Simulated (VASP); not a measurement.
Crystal: ZrTiO3.

```
Zr Ti O
1.0
     4.06052    0.00000    0.00000
    -2.03026    3.51651    0.00000
     0.00000    0.00000    4.39561
Zr Ti O
1 1 3
Cartesian
  0.0000 0.0000 2.1978
  0.0000 0.0000 0.0000
  2.0303 0.0000 0.0000
  -1.0151 1.7583 0.0000
  1.0151 1.7583 0.0000
```

The cell was built by a generator and needn't be a form met in nature.

```yaml
Program: VASP 6.6.1
Task: relaxation of cell and atoms
Functional: PBE
Potentials_or_basis: VASP PAW PBE potentials, release 64 (Zr_sv, Ti_sv, O)
Cutoff: 520 eV
k_mesh: 4 × 4 × 3
Occupations: gaussian, width 0.15 eV
Spin: no spin polarisation
```

At the start: pressure 24.2 GPa; volume 12.55 Å³/atom.

**Question.** Where does the relaxation end?

**Answer.** Over 11 steps the energy falls by 441.3 meV/atom and the volume is 15.77 Å³/atom (+25.6 %); space group P6/mmm (No. 191, to 0.05 Å).

Step by step:
```tsv
step	energy change (eV)	largest force (eV/Å)	pressure (GPa)	volume (Å³)
1	0.0000	0.0000	24.20	62.76
2	-1.1290	0.0000	-8.53	81.58
3	-1.1765	0.0000	-1.54	77.71
4	-1.8873	0.0000	-6.89	81.83
5	-2.0085	0.0000	-7.63	83.28
6	-1.9530	0.0000	-10.01	85.94
7	-2.0340	0.0000	-7.98	83.97
8	-1.9852	0.0000	9.75	74.73
9	-2.2023	0.0000	-0.53	79.42
10	-2.2034	0.0000	-0.57	79.33
11	-2.2067	0.0000	0.11	78.85
```

Final structure:
```yaml
crystal:
  lattice:
    - [4.05939, 0.00000, 0.00000]
    - [-2.02970, 3.51554, 0.00000]
    - [0.00000, 0.00000, 5.52499]
  atoms:
    - { symbol: Zr, position: [0.00000, 0.00000, 0.50000] }
    - { symbol: Ti, position: [0.00000, 0.00000, 0.00000] }
    - { symbol: O, position: [0.50000, 0.00000, 0.00000] }
    - { symbol: O, position: [0.00000, 0.50000, 0.00000] }
    - { symbol: O, position: [0.50000, 0.50000, 0.00000] }
```

Caveat: the k mesh is coarse (spacing up to 0.48 Å⁻¹), so the values aren't converged; the volume moved by over 15 % at a fixed basis, so the end points are rough; the relaxation stopped at a loose force limit of 0.08 eV/Å, so its end isn't a converged minimum.

The PBE cell relaxation behind this (5 atoms in its input) took 3.4 min (wall time) on one MPI rank of Intel Xeon Platinum 8488C (Sapphire Rapids). The command was `mpirun -np 1 vasp_std > vasp.out`. The host was shared with other jobs, which can slow a run.
